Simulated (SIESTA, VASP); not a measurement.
An input for SIESTA (LDA PW92, numerical atomic orbitals TZP, PseudoDojo LDA standard norm-conserving potentials (rewritten from UPF to PSML)):

```
# files in the folder: Al.psml Zn.psml Se.psml (PseudoDojo LDA standard)
SystemName  Al2ZnSe4
SystemLabel al2znse4

NumberOfAtoms                7
NumberOfSpecies              3
%block ChemicalSpeciesLabel
  1 13 Al
  2 30 Zn
  3 34 Se
%endblock ChemicalSpeciesLabel
LatticeConstant              1.0 Ang
%block LatticeVectors
    -2.766799000    2.766799000    5.425041000
     2.766799000   -2.766799000    5.425041000
     2.766799000    2.766799000   -5.425041000
%endblock LatticeVectors
AtomicCoordinatesFormat      Ang
%block AtomicCoordinatesAndAtomicSpecies
     2.766799000    0.000000000    2.712520500  1
     0.000000000    0.000000000    5.425041000  1
     0.000000000    0.000000000    0.000000000  2
     1.388213730   -1.317771028    6.849873768  3
     1.449027972    1.378585270   -1.424832768  3
     1.378585270    4.084570028    1.424832768  3
     1.317771028    1.388213730    4.000208232  3
%endblock AtomicCoordinatesAndAtomicSpecies

XC.functional                LDA
XC.authors                   PW92
PAO.BasisSize                TZP
PAO.EnergyShift              0.01 Ry
MeshCutoff                   350 Ry
%block kgrid.MonkhorstPack
    4   0   0  0.0
    0   4   0  0.0
    0   0   4  0.0
%endblock kgrid.MonkhorstPack
OccupationFunction           FD
ElectronicTemperature        10 K

MaxSCFIterations             150
SCF.Mixer.Method             Pulay
SCF.Mixer.Weight             0.1
SCF.Mixer.History            6
SCF.DM.Tolerance             1.0E-05
Diag.ParallelOverK           true
WriteForces                  true
```

Problem. Translate it to VASP.

Solution. One set of files that does it:

### INCAR
```
SYSTEM = Al2ZnSe4
PREC = Accurate; ENCUT = 300; LREAL = .FALSE.
LASPH = .TRUE.
EDIFF = 1E-6; NELM = 100; ALGO = Normal
LMAXMIX = 4
ISMEAR = 0; SIGMA = 0.01
ISIF = 2
LWAVE = .FALSE.; LCHARG = .FALSE.
```

### POSCAR
```
Al2ZnSe4
1
   -2.7667990000     2.7667990000     5.4250410000
    2.7667990000    -2.7667990000     5.4250410000
    2.7667990000     2.7667990000    -5.4250410000
Al Zn Se
2 1 4
Direct
  0.2500000000   0.7500000000   0.5000000000
  0.5000000000   0.5000000000   0.0000000000
  0.0000000000   0.0000000000   0.0000000000
  0.3931800000   0.8821900000   0.0127300000
  0.1178100000   0.1305400000   0.5109900000
  0.8694600000   0.3804500000   0.9872700000
  0.6195500000   0.6068200000   0.4890100000
```

KPOINTS:
```
Automatic mesh
0
Gamma
4 4 4
0 0 0
```

POTCAR, in this order: Al Zn Se (LDA.64 set). Program: vasp_std.

The two runs describe the same crystal, functional and task. Each code takes its own potentials, basis and convergence tests.

Fixed occupations appear in VASP as a very narrow Gaussian smearing.

VASP's LDA is the Perdew-Zunger fit; the other code's may be Perdew-Wang, which differs slightly.

The structure comes from a computed database's Al2ZnSe4 entry (I-4); how it stands against other phases isn't given here. The cell was not relaxed at this level, and it may have been scaled.
